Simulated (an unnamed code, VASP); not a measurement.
# GaAs in two plane-wave programs, part 2 of 3

Wanted: the spread between two codes on one cell, functional and k mesh. The cell is taken from a series of runs on this material, whose earlier steps may have relaxed, scaled, displaced or heated it; both programs get it as it stands.

VASP 6.6.1 and the unnamed code.

So far: Starting point; the unnamed code: zone-centre phonons, PBEsol, pair 1.

## (3) VASP: zone-centre phonons, PBEsol, pair 1

Level of this step: PBEsol; plane waves and PAW (Ga_d, As) (VASP).

The same cell, functional and mesh now go to VASP, with its own data sets.

Lines of VASP's logs that name or quote its potential files are left out.

Input file INCAR:

```
SYSTEM = GaAs
PREC = Accurate
ENCUT = 500
EDIFF = 1E-08
NELM = 120
ISMEAR = 0
SIGMA = 0.01
LREAL = .FALSE.
ALGO = Normal
GGA = PS
NBANDS = 15
LORBIT = 11
LWAVE = .FALSE.
LCHARG = .FALSE.
ISIF = 2
IBRION = 8
LASPH = .TRUE.
GGA_COMPAT = .FALSE.
EFERMI = MIDGAP
NELMDL = -8
KPAR = 2
```

Input file POSCAR:

```
GaAs
1.0
    3.9909098697      0.0000000000      0.0000000000
   -1.9954549348      3.5253539180      0.0000000000
    0.0000000000      0.0000000000     24.9000000000
Ga As
1 1
Direct
    0.3343602788      0.6687205576      0.4124033769
    0.6656397212      0.3312794424      0.3908094745
```

Input file KPOINTS:

```
Automatic mesh
0
Gamma
9 9 1
0 0 0
```

PAW data sets: Ga_d and As (PBE family, release 64).

Started as:

```console
$ mpirun -np 2 vasp_std
```

Numbers of over 12 decimals in the logs are rounded to 6 here.

Log:

```text
[banner, memory and clock lines left out]
running    2 mpi-ranks, on    1 nodes
 distrk:  each k-point on    1 cores,    2 groups
 distr:  one band on    1 cores,    1 groups

 POSCAR found type information on POSCAR GaAs
 POSCAR found :  2 types and       2 ions
|                                                                             |
|               ----> ADVICE to this user running VASP <----                  |
|                                                                             |
|     You enforced a specific xc type in the INCAR file but a different       |
|     [... a line on the potential file left out ...]
|     I HOPE YOU KNOW WHAT YOU ARE DOING!                                     |
|                                                                             |

 LDA part: xc-table for (Slater+PW92), standard interpolation
 POSCAR, INCAR and KPOINTS ok, starting setup
 FFT: planning ... GRIDC
 FFT: planning ... GRID_SOFT
 FFT: planning ... GRID
 WAVECAR not read
 entering main loop
       N       E                     dE             d eps       ncg     rms          rms(c)
DAV:   1     0.746047343827E+02    0.74605E+02   -0.69030E+03   910   0.829E+02
DAV:   2    -0.671141360905E+00   -0.75276E+02   -0.72784E+02   912   0.171E+02
DAV:   3    -0.810337032702E+01   -0.74322E+01   -0.73923E+01   940   0.544E+01
DAV:   4    -0.845511203547E+01   -0.35174E+00   -0.35133E+00  1091   0.129E+01
DAV:   5    -0.845959635051E+01   -0.44843E-02   -0.44831E-02  1007   0.126E+00
DAV:   6    -0.845966902151E+01   -0.72671E-04   -0.72668E-04  1105   0.199E-01
DAV:   7    -0.845967127737E+01   -0.22559E-05   -0.22558E-05  1065   0.226E-02
DAV:   8    -0.845967130053E+01   -0.23166E-07   -0.23142E-07  1131   0.324E-03    0.308E+00
DAV:   9    -0.816382188035E+01    0.29585E+00   -0.58552E-01  1151   0.110E+01    0.177E+00
DAV:  10    -0.811586744611E+01    0.47954E-01   -0.16427E-01  1009   0.281E+00    0.525E-01
DAV:  11    -0.811001808712E+01    0.58494E-02   -0.21818E-02  1016   0.167E+00    0.195E-01
DAV:  12    -0.810841256996E+01    0.16055E-02   -0.36320E-03   996   0.519E-01    0.869E-02
DAV:  13    -0.810828787731E+01    0.12469E-03   -0.49358E-04  1009   0.210E-01    0.489E-02
DAV:  14    -0.810802384136E+01    0.26404E-03   -0.84151E-04   953   0.197E-01    0.254E-02
[...]
DAV:  22    -0.810914607138E+01   -0.74111E-05   -0.20368E-07   918   0.185E-03    0.456E-04
DAV:  23    -0.810915016777E+01   -0.40964E-05   -0.17090E-07   925   0.124E-03    0.116E-04
DAV:  24    -0.810915089937E+01   -0.73160E-06   -0.15710E-08   795   0.479E-04    0.115E-04
DAV:  25    -0.810915120780E+01   -0.30842E-06   -0.51528E-09   760   0.338E-04    0.605E-05
DAV:  26    -0.810915130875E+01   -0.10095E-06   -0.99523E-10   739   0.146E-04    0.151E-05
DAV:  27    -0.810915134865E+01   -0.39892E-07   -0.27236E-10   725   0.986E-05    0.174E-05
DAV:  28    -0.810915136343E+01   -0.14786E-07    0.12656E-10   697   0.602E-05    0.553E-06
DAV:  29    -0.810915136697E+01   -0.35407E-08    0.27389E-10   683   0.376E-05
   1 F= -.81091514E+01 E0= -.81091514E+01  d E =0.000000E+00
 Linear response reoptimize wavefunctions to high precision
DAV:   1    -0.810915136904E+01   -0.20709E-08    0.33369E-10   746   0.215E-05
DAV:   2    -0.810915136905E+01   -0.10914E-10    0.34648E-10   718   0.112E-05
 Linear response DOF=           6
 Linear response progress:
  Degree of freedom:   1/  6
       N       E                     dE             d eps       ncg     rms          rms(c)
RMM:   1    -0.166321602426E+00   -0.16632E+00   -0.22393E-02  1525   0.779E+00
RMM:   2    -0.164924058633E+00    0.13975E-02   -0.39842E-02  2348   0.142E+00    0.494E-02
RMM:   3    -0.164451327477E+00    0.47273E-03   -0.26494E-03  2516   0.351E-01    0.350E-02
RMM:   4    -0.164262505723E+00    0.18882E-03   -0.25950E-04  2534   0.128E-01    0.110E-02
RMM:   5    -0.164193345719E+00    0.69160E-04   -0.48310E-05  2525   0.513E-02    0.164E-03
RMM:   6    -0.164191977848E+00    0.13679E-05   -0.10632E-05  2641   0.221E-02    0.538E-04
RMM:   7    -0.164192818254E+00   -0.84041E-06   -0.24738E-06  2664   0.102E-02    0.129E-04
RMM:   8    -0.164192181890E+00    0.63636E-06   -0.71009E-07  2631   0.500E-03    0.778E-05
RMM:   9    -0.164192287293E+00   -0.10540E-06   -0.16509E-07  2618   0.256E-03    0.343E-05
RMM:  10    -0.164192491031E+00   -0.20374E-06   -0.64435E-08  2714   0.135E-03    0.262E-05
RMM:  11    -0.164192646650E+00   -0.15562E-06   -0.16214E-08  2590   0.702E-04    0.112E-05
RMM:  12    -0.164192686988E+00   -0.40338E-07    0.14782E-09  2690   0.382E-04    0.113E-05
RMM:  13    -0.164192751641E+00   -0.64653E-07   -0.26330E-09  2566   0.209E-04    0.734E-06
RMM:  14    -0.164192861963E+00   -0.11032E-06    0.12313E-09  2553   0.123E-04    0.245E-06
RMM:  15    -0.164192840212E+00    0.21751E-07    0.82806E-10  2416   0.729E-05    0.106E-06
RMM:  16    -0.164192855231E+00   -0.15019E-07    0.16743E-11  2478   0.466E-05    0.736E-07
RMM:  17    -0.164192848697E+00    0.65342E-08    0.26822E-10  2320   0.322E-05    0.408E-07
 first order change of Fermi-energy   0.20912E-03
 force on displaced ion       1 direction 1 : -10.884   0.004  -0.000
 Linear response progress:
  Degree of freedom:   2/  6
       N       E                     dE             d eps       ncg     rms          rms(c)
[...]
RMM:  12    -0.164377598767E+00   -0.69254E-07   -0.15292E-08  1497   0.348E-04    0.901E-06
RMM:  13    -0.164377635999E+00   -0.37232E-07   -0.14645E-08  1509   0.191E-04    0.676E-06
RMM:  14    -0.164377692461E+00   -0.56462E-07   -0.63801E-09  1477   0.137E-04    0.245E-06
RMM:  15    -0.164377705859E+00   -0.13398E-07   -0.35163E-09  1513   0.707E-05    0.196E-06
RMM:  16    -0.164377702561E+00    0.32977E-08   -0.32871E-09  1462   0.491E-05    0.122E-06
 first order change of Fermi-energy   0.26066E-02
 force on displaced ion       1 direction 2 :  -0.000 -10.683  -0.076
 Linear response progress:
  Degree of freedom:   3/  6
       N       E                     dE             d eps       ncg     rms          rms(c)
RMM:   1    -0.172418725390E+00   -0.17242E+00    0.26768E-01   937   0.893E+00
RMM:   2    -0.174482366522E+00   -0.20636E-02   -0.21675E-02  1323   0.120E+00    0.449E-02
RMM:   3    -0.174945175337E+00   -0.46281E-03   -0.46506E-03  1434   0.441E-01    0.266E-02
RMM:   4    -0.174885816277E+00    0.59359E-04   -0.11540E-03  1543   0.186E-01    0.104E-02
RMM:   5    -0.174875396454E+00    0.10420E-04   -0.61557E-05  1591   0.553E-02    0.414E-03
RMM:   6    -0.174881789921E+00   -0.63935E-05   -0.11096E-05  1574   0.247E-02    0.187E-03
RMM:   7    -0.174888417714E+00   -0.66278E-05   -0.28713E-06  1515   0.122E-02    0.840E-04
RMM:   8    -0.174893751475E+00   -0.53338E-05   -0.11164E-06  1600   0.628E-03    0.573E-04
RMM:   9    -0.174899800783E+00   -0.60493E-05   -0.73859E-07  1454   0.381E-03    0.343E-04
RMM:  10    -0.174901085163E+00   -0.12844E-05   -0.26805E-07  1607   0.173E-03    0.169E-04
RMM:  11    -0.174902411449E+00   -0.13263E-05   -0.21041E-07  1516   0.988E-04    0.105E-04
RMM:  12    -0.174902377654E+00    0.33795E-07   -0.10129E-07  1445   0.693E-04    0.605E-05
RMM:  13    -0.174902676984E+00   -0.29933E-06   -0.22311E-08  1489   0.368E-04    0.303E-05
RMM:  14    -0.174902480596E+00    0.19639E-06   -0.89510E-09  1439   0.211E-04    0.178E-05
RMM:  15    -0.174902512652E+00   -0.32056E-07   -0.16749E-09  1458   0.150E-04    0.130E-05
RMM:  16    -0.174902555341E+00   -0.42689E-07   -0.80228E-10  1516   0.796E-05    0.878E-06
RMM:  17    -0.174902594893E+00   -0.39551E-07   -0.23499E-10  1454   0.778E-05    0.419E-06
RMM:  18    -0.174902576516E+00    0.18377E-07   -0.25072E-11  1515   0.282E-05    0.188E-06
RMM:  19    -0.174902573461E+00    0.30545E-08   -0.68413E-11  1444   0.239E-05    0.941E-07
 first order change of Fermi-energy   0.11468E+01
 force on displaced ion       1 direction 3 :  -0.000  -0.075  -2.441
 Linear response progress:
  Degree of freedom:   4/  6
       N       E                     dE             d eps       ncg     rms          rms(c)
RMM:   1    -0.459230526481E-01   -0.45923E-01    0.51530E-02  2738   0.160E+00
RMM:   2    -0.433995280793E-01    0.25235E-02   -0.54644E-03  2163   0.483E-01    0.844E-02
RMM:   3    -0.435511808919E-01   -0.15165E-03   -0.54977E-04  2387   0.161E-01    0.455E-02
RMM:   4    -0.437746601753E-01   -0.22348E-03   -0.91781E-05  2447   0.675E-02    0.592E-03
RMM:   5    -0.438019284253E-01   -0.27268E-04   -0.10010E-05  2624   0.220E-02    0.281E-03
RMM:   6    -0.437861393407E-01    0.15789E-04   -0.16125E-06  2524   0.787E-03    0.634E-04
RMM:   7    -0.437905155939E-01   -0.43763E-05   -0.35077E-07  2663   0.301E-03    0.429E-04
RMM:   8    -0.437903353805E-01    0.18021E-06   -0.43705E-08  2474   0.122E-03    0.850E-05
RMM:   9    -0.437903763378E-01   -0.40957E-07   -0.95562E-09  2558   0.484E-04    0.381E-05
RMM:  10    -0.437903562859E-01    0.20052E-07    0.26721E-09  2628   0.196E-04    0.113E-05
RMM:  11    -0.437903992914E-01   -0.43006E-07   -0.76644E-10  2612   0.850E-05    0.401E-06
RMM:  12    -0.437904001282E-01   -0.83679E-09    0.93205E-10  2636   0.377E-05    0.968E-07
 first order change of Fermi-energy  -0.46660E-03
 force on displaced ion       2 direction 1 : -10.920   0.007  -0.001
 Linear response progress:
  Degree of freedom:   5/  6
       N       E                     dE             d eps       ncg     rms          rms(c)
RMM:   1    -0.456981236910E-01   -0.45698E-01    0.57159E-02  1600   0.162E+00
RMM:   2    -0.436638251484E-01    0.20343E-02   -0.59396E-03  1327   0.475E-01    0.861E-02
RMM:   3    -0.437822060184E-01   -0.11838E-03   -0.55963E-04  1466   0.161E-01    0.459E-02
RMM:   4    -0.440056626273E-01   -0.22346E-03   -0.10658E-04  1494   0.696E-02    0.627E-03
RMM:   5    -0.440342261806E-01   -0.28564E-04   -0.12107E-05  1577   0.244E-02    0.296E-03
RMM:   6    -0.440182139089E-01    0.16012E-04   -0.27886E-06  1496   0.932E-03    0.832E-04
RMM:   7    -0.440192997319E-01   -0.10858E-05   -0.27447E-07  1624   0.370E-03    0.448E-04
RMM:   8    -0.440211157981E-01   -0.18161E-05   -0.93885E-08  1458   0.164E-03    0.121E-04
RMM:   9    -0.440208730165E-01    0.24278E-06   -0.11538E-08  1561   0.640E-04    0.450E-05
RMM:  10    -0.440208976225E-01   -0.24606E-07   -0.10177E-08  1587   0.238E-04    0.114E-05
RMM:  11    -0.440210144513E-01   -0.11683E-06   -0.56721E-10  1626   0.106E-04    0.515E-06
RMM:  12    -0.440210046807E-01    0.97706E-08   -0.17862E-09  1522   0.476E-05    0.240E-06
 first order change of Fermi-energy  -0.34548E-02
 force on displaced ion       2 direction 2 :  -0.000 -10.700  -0.062
 Linear response progress:
  Degree of freedom:   6/  6
       N       E                     dE             d eps       ncg     rms          rms(c)
RMM:   1    -0.626354705418E-01   -0.62635E-01    0.70210E-02  1565   0.110E+00
RMM:   2    -0.627392439622E-01   -0.10377E-03   -0.16851E-03  1349   0.259E-01    0.439E-02
RMM:   3    -0.627406497629E-01   -0.14058E-05   -0.22519E-04  1557   0.985E-02    0.237E-02
RMM:   4    -0.627447891157E-01   -0.41394E-05   -0.51608E-05  1584   0.456E-02    0.853E-03
RMM:   5    -0.627363041382E-01    0.84850E-05   -0.55210E-06  1627   0.145E-02    0.264E-03
RMM:   6    -0.627315598867E-01    0.47443E-05   -0.54588E-07  1573   0.450E-03    0.100E-03
RMM:   7    -0.627315893517E-01   -0.29465E-07   -0.18387E-07  1627   0.198E-03    0.540E-04
RMM:   8    -0.627319741880E-01   -0.38484E-06   -0.99810E-08  1499   0.131E-03    0.283E-04
RMM:   9    -0.627315654387E-01    0.40875E-06   -0.92767E-08  1475   0.112E-03    0.195E-04
RMM:  10    -0.627315702221E-01   -0.47833E-08   -0.96028E-08  1455   0.729E-04    0.115E-04
 first order change of Fermi-energy  -0.11255E+01
 force on displaced ion       2 direction 3 :  -0.000  -0.058  -2.400
 Linear response finished
```

OUTCAR, selected parts (step 3):

```text
ion  position               nearest neighbor table
   1  0.334  0.669  0.412-   2 2.38   2 2.38   2 2.40
   2  0.666  0.331  0.391-   1 2.38   1 2.38   1 2.40

  LATTYP: Found a base centered orthorhombic cell.
 ALAT       =     3.9909098697
 B/A-ratio  =     1.7666918237
 C/A-ratio  =     6.2391787369

 Subroutine GETGRP returns: Found  2 space group operations
 (whereof  2 operations were pure point group operations)

The static configuration has the point symmetry C_1h.

 Found     25 irreducible k-points:

   k-points           NKPTS =     25   k-points in BZ     NKDIM =     25   number of bands    NBANDS=     15

   dimension x,y,z NGX =    30 NGY =   30 NGZ =  192
   dimension x,y,z NGXF=    60 NGYF=   60 NGZF=  384

   ENCUT  =  500.0 eV  36.75 Ry    6.06 a.u.   7.28  7.39 45.40*2*pi/ulx,y,z

   NELECT =      18.0000    total number of electrons

 k-points in reciprocal lattice and weights: Automatic mesh
   0.00000000  0.00000000  0.00000000       0.012
   0.11111111 -0.00000000  0.00000000       0.049
   0.22222222  0.00000000  0.00000000       0.049
   0.33333333 -0.00000000  0.00000000       0.049
   0.44444444  0.00000000  0.00000000       0.049
   0.00000000  0.11111111  0.00000000       0.025
   0.11111111  0.11111111  0.00000000       0.049
   0.22222222  0.11111111  0.00000000       0.049
   0.33333333  0.11111111  0.00000000       0.049
[...]
0.00000000  0.44444444  0.00000000       0.025
   0.11111111  0.44444444  0.00000000       0.025

 average (electrostatic) potential at core
       1 -73.8564       2 -57.5719

  Total       -0.2649379     -0.8784696      0.0008896     -0.0000000     -0.0002550     -0.0000000
  in kB       -1.2116597     -4.0175690      0.0040686     -0.0000000     -0.0011661     -0.0000000
  external PRESSURE =      -1.7417200 kB  Pullay stress =       0.0000000 kB

  energy-cutoff  :      500.00
  volume of cell :      350.33
      direct lattice vectors                 reciprocal lattice vectors
     3.990909870  0.000000000  0.000000000     0.250569427  0.141829732  0.000000000
    -1.995454935  3.525353918  0.000000000     0.000000000  0.283659463  0.000000000
     0.000000000  0.000000000 24.900000000     0.000000000  0.000000000  0.040160643

 POSITION                                       TOTAL-FORCE (eV/Angst)
 -----------------------------------------------------------------------------------
      0.00000      2.35748     10.26884        -0.000000     -0.000266      0.008459
      1.99545      1.16788      9.73116         0.000000      0.000266     -0.008459
 -----------------------------------------------------------------------------------
    total drift:                                0.000000      0.000283      0.001176

 Eigenvectors and eigenvalues of the dynamical matrix
 ----------------------------------------------------

   1 f  =    8.589323 THz    53.968311 2PiTHz  286.508992 cm-1    35.522572 meV
             X         Y         Z           dx          dy          dz
      0.000000  2.357477 10.268844     0.719128    0.000000    0.000000
      1.995455  1.167877  9.731156    -0.694877   -0.000000   -0.000000

   2 f  =    8.506153 THz    53.445734 2PiTHz  283.734713 cm-1    35.178605 meV
             X         Y         Z           dx          dy          dz
      0.000000  2.357477 10.268844    -0.000000    0.719401    0.006210
      1.995455  1.167877  9.731156     0.000000   -0.694546   -0.005422

   3 f  =    4.047563 THz    25.431591 2PiTHz  135.012183 cm-1    16.739370 meV
             X         Y         Z           dx          dy          dz
      0.000000  2.357477 10.268844    -0.000000    0.004920   -0.722603
      1.995455  1.167877  9.731156     0.000000   -0.006761    0.691212

   4 f/i=    0.004311 THz     0.027084 2PiTHz    0.143786 cm-1     0.017827 meV
             X         Y         Z           dx          dy          dz
      0.000000  2.357477 10.268844     0.000000   -0.663559    0.205519
      1.995455  1.167877  9.731156     0.000000   -0.687128    0.212854

   5 f/i=    0.007097 THz     0.044594 2PiTHz    0.236744 cm-1     0.029352 meV
             X         Y         Z           dx          dy          dz
      0.000000  2.357477 10.268844     0.694877    0.000000   -0.000000
      1.995455  1.167877  9.731156     0.719128    0.000000   -0.000000

   6 f/i=    0.018216 THz     0.114456 2PiTHz    0.607628 cm-1     0.075336 meV
             X         Y         Z           dx          dy          dz
      0.000000  2.357477 10.268844    -0.000000   -0.205252   -0.659976
      1.995455  1.167877  9.731156    -0.000000   -0.213107   -0.690572

 ELASTIC MODULI CONTR FROM IONIC RELAXATION (kBar)
 Direction    XX          YY          ZZ          XY          YZ          ZX
 --------------------------------------------------------------------------------
 XX         -37.2563     12.5883     -5.3510     -0.0000    -16.4116     -0.0000
 YY          12.5883    -30.0790     -4.5839     -0.0000     14.4552      0.0000
 ZZ          -5.3510     -4.5839     -2.3506     -0.0000     -0.1519     -0.0000
 XY          -0.0000     -0.0000     -0.0000    -24.9779      0.0000    -19.3096
 YZ         -16.4116     14.4552     -0.1519      0.0000    -10.3034     -0.0000
 ZX          -0.0000      0.0000     -0.0000    -19.3096     -0.0000    -14.9275
 --------------------------------------------------------------------------------
```

## (4) Comparison

Known differences besides the potentials themselves: fixed occupations in the unnamed code, narrow Gaussian smearing in VASP; the unnamed code cuts the interaction across the vacuum, VASP repeats the sheet without a dipole correction; the data sets hold 28 valence electrons in the unnamed code (on its PAW soft_1 files) and 18 in VASP; the cutoff is 420 eV in the unnamed code and 500 eV in VASP; the unnamed code makes its cores anew for this functional, VASP keeps those of its PBE data sets. Total energies have different zeros and are not compared.

Both answers:

| quantity | unnamed code | VASP | difference |
| --- | --- | --- | --- |
| optical mode 1 (cm⁻¹) | 135.3 | 135.0 | +0.22 % |
| optical mode 2 (cm⁻¹) | 283.1 | 283.7 | -0.23 % |
| optical mode 3 (cm⁻¹) | 286.0 | 286.5 | -0.17 % |

Modes are paired by rising frequency, not by their patterns, so a pair may set unlike modes beside each other; they are those without the splitting of longitudinal modes. Where the cell holds vacuum, a pressure given here is an average over it and none of the material.

(Continued in part 3 of 3.)

[Lines on the potential files, build, host, timing and source positions are cut from VASP's logs without a mark.]

[Logs are printed without paths, hosts, clocks, repeated set-up lines and the standing remarks that a program may print on its own settings, such as how far it seeks lower states.]

[Hosts, paths, dates, database ids (printed as entryN), source tags and the programs' standing remarks are cut or masked in the printed files.]

[VASP runs that did not converge can be left out without a line of their own.]
